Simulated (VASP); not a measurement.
These are PBEsol GGA, VASP's PBE PAW potentials (set 64) (plane waves; VASP) values and carry that method's errors.

VASP ran on this input.

### KPOINTS
```
Automatic mesh
0
Gamma
8 8 8
0 0 0
```

### INCAR
```
ALGO = Normal
EDIFF = 1E-6
ENCUT = 400
GGA = PS
ISIF = 2
ISMEAR = -1
ISPIN = 2
LASPH = T
LCHARG = F
LMAXMIX = 6
LORBIT = 11
LREAL = F
LWAVE = F
MAGMOM = 7.0 0.0
NELM = 100
PREC = Accurate
SIGMA = 0.02
SYSTEM = EuO
```

File POSCAR:
```
EuO
1
    0.0000000000     2.5700000000     2.5700000000
    2.5700000000     0.0000000000     2.5700000000
    2.5700000000     2.5700000000     0.0000000000
Eu O
1 1
Direct
  0.0000000000   0.0000000000   0.0000000000
  0.5000000000   0.5000000000   0.5000000000
```

POTCAR, in this order: Eu O (PBE.64 set). Program: vasp_std.

What VASP printed:

File OSZICAR:
```
       N       E                     dE             d eps       ncg     rms          rms(c)
DAV:   1     0.126526111275E+03    0.12653E+03   -0.81130E+03  2812   0.419E+03
DAV:   2    -0.360400372661E+01   -0.13013E+03   -0.11655E+03  2806   0.330E+02
DAV:   3    -0.195936813127E+02   -0.15990E+02   -0.15587E+02  3079   0.118E+02
DAV:   4    -0.214383669268E+02   -0.18447E+01   -0.18153E+01  4278   0.280E+01
DAV:   5    -0.214999639058E+02   -0.61597E-01   -0.61377E-01  3845   0.594E+00    0.294E+01
DAV:   6    -0.238074373475E+02   -0.23075E+01   -0.14595E+01  3305   0.617E+01    0.328E+01
DAV:   7    -0.226215882851E+02    0.11858E+01   -0.37670E+00  3554   0.492E+01    0.189E+01
DAV:   8    -0.226910702982E+02   -0.69482E-01   -0.48581E-01  3749   0.788E+00    0.992E+00
DAV:   9    -0.226818237488E+02    0.92465E-02   -0.18822E-01  3222   0.745E+00    0.655E+00
DAV:  10    -0.226814572764E+02    0.36647E-03   -0.20804E-01  2831   0.784E+00    0.277E+00
DAV:  11    -0.226753556625E+02    0.61016E-02   -0.68292E-02  3241   0.464E+00    0.843E-01
DAV:  12    -0.226747831828E+02    0.57248E-03   -0.54151E-03  4104   0.952E-01    0.734E-01
DAV:  13    -0.226748790711E+02   -0.95888E-04   -0.30957E-04  3908   0.953E-02    0.523E-01
DAV:  14    -0.226748452009E+02    0.33870E-04   -0.23592E-04  3146   0.212E-01    0.331E-01
DAV:  15    -0.226748569191E+02   -0.11718E-04   -0.20710E-04  3167   0.173E-01    0.672E-02
DAV:  16    -0.226748588107E+02   -0.18915E-05   -0.23792E-05  4184   0.411E-02    0.478E-02
DAV:  17    -0.226748582990E+02    0.51161E-06   -0.20919E-06  2300   0.209E-02
   1 F= -.22674858E+02 E0= -.22674062E+02  d E =-.159256E-02  mag=     6.9665
```

File OUTCAR:
```
------------------------ aborting loop because EDIFF is reached ----------------------------------------
  FORCE on cell =-STRESS in cart. coord.  units (eV):
  Direction    XX          YY          ZZ          XY          YZ          ZX
  --------------------------------------------------------------------------------------
  Total       -2.7313963     -2.7313963     -2.7313963      0.0000000      0.0000000     -0.0000000
  in kB     -128.9038639   -128.9038639   -128.9038639      0.0000000      0.0000000     -0.0000000
  external PRESSURE =    -128.9038639 kB  Pullay stress =       0.0000000 kB
  volume of cell :       33.95
      direct lattice vectors                 reciprocal lattice vectors
     0.000000000  2.570000000  2.570000000    -0.194552529  0.194552529  0.194552529
     2.570000000  0.000000000  2.570000000     0.194552529 -0.194552529  0.194552529
     2.570000000  2.570000000  0.000000000     0.194552529  0.194552529 -0.194552529
  FREE ENERGIE OF THE ION-ELECTRON SYSTEM (eV)
  ---------------------------------------------------
  free  energy   TOTEN  =       -22.6748582990 eV

  energy  without entropy=      -22.6732657415  energy(sigma->0) =      -22.67406202

 total charge

# of ion       s       p       d       f       tot
--------------------------------------------------
    1        2.026   5.723   0.400   6.607  14.757
    2        1.576   3.384   0.000   0.000   4.960
--------------------------------------------------
tot          3.603   9.107   0.400   6.607  19.717

 magnetization (x)

# of ion       s       p       d       f       tot
--------------------------------------------------
    1       -0.009  -0.094   0.145   6.555   6.597
    2       -0.005  -0.097   0.000   0.000  -0.101
--------------------------------------------------
tot         -0.014  -0.190   0.145   6.555   6.496
```
(Selected blocks of OUTCAR.)

OUTCAR:
```
 val. band max:        4.5044155052   @ k =   0.1250   0.0000   0.0000

 cond. band min:       4.5358923921   @ k =   0.1250   0.1250   0.0000


 Fermi energy:         4.5325636593

 spin component 1

 k-point     1 :       0.0000    0.0000    0.0000
  band No.  band energies     occupation
      1     -36.9623      1.00000
      2     -15.3559      1.00000
      3     -15.3559      1.00000
      4     -15.3559      1.00000
      5     -14.1219      1.00000
      6       0.6448      1.00000
      7       0.6448      1.00000
      8       0.6448      1.00000
      9       3.8824      1.00000
     10       4.0362      1.00000
     11       4.3038      0.99999
     12       4.3038      0.99999
     13       4.3038      0.99999
     14       4.6005      0.03234
     15       4.6005      0.03234
     16       4.6005      0.03234
     17       6.0922      0.00000
     18       6.0922      0.00000
     19       6.0922      0.00000

 k-point     2 :       0.1250    0.0000    0.0000
  band No.  band energies     occupation
      1     -36.9486      1.00000
      2     -15.7809      1.00000
      3     -15.3693      1.00000
      4     -15.3693      1.00000
      5     -13.7311      1.00000
      6       0.1559      1.00000
      7       0.4670      1.00000
      8       0.4670      1.00000
      9       3.8624      1.00000
     10       4.2429      1.00000
     11       4.2429      1.00000
     12       4.3050      0.99999
     13       4.4062      0.99820
     14       4.5044      0.80336
     15       4.5044      0.80336
     16       4.8951      0.00000
     17       6.1488      0.00000
     18       6.4623      0.00000
     19       6.4623      0.00000

 k-point     3 :       0.2500    0.0000    0.0000
  band No.  band energies     occupation
      1     -36.9154      1.00000
      2     -16.4260      1.00000
      3     -15.4011      1.00000
      4     -15.4011      1.00000
      5     -13.1704      1.00000
...
```

At this cut-off the stress carries a Pulay error, which pulls relaxed volumes low. The moments were started parallel, and other spin orders were not tried in this run.

The structure is a typed EuO crystal (Fm-3m). The cell was not relaxed at this level. The run is one of a series of settings (GGA = PS against the base run), some of them coarse on purpose.
